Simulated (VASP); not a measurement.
A 63-atom supercell of GaAs (zinc blende) holds Ga vacancy in charge state -1. It is relaxed twice: without spin polarisation (0 μB), and with spin polarisation and the total moment held at 2 μB. Method: PBE GGA, VASP's PBE PAW potentials (set 64) (plane waves; VASP). Run with PREC = Normal, LREAL = Auto, ISYM = 0, NELECT = 254.0, EDIFF = 1E-5, 400 eV cut-off, 1×1×1 Γ-centred mesh, Gaussian smearing of 0.050 eV, potentials Ga As.

The cell is charged, with a uniform compensating background. The supercell is sampled at Γ alone, which is coarse: total energies, pressure and levels can be off, energies of defects by several tenths of an eV.

Question: Which spin state lies lower, and by how much?

Answer: The state with 2 μB lies lower, by 0.03 eV. That is within the error of the method, and too small to settle the order: the smearing terms (−TS) of the two runs, −0.08 eV at 0 μB and −0.04 eV at 2 μB, are themselves larger than this difference. A spin-polarised state with zero total moment was not tried.

The cell is a supercell with a defect, built from GaAs (zinc blende).
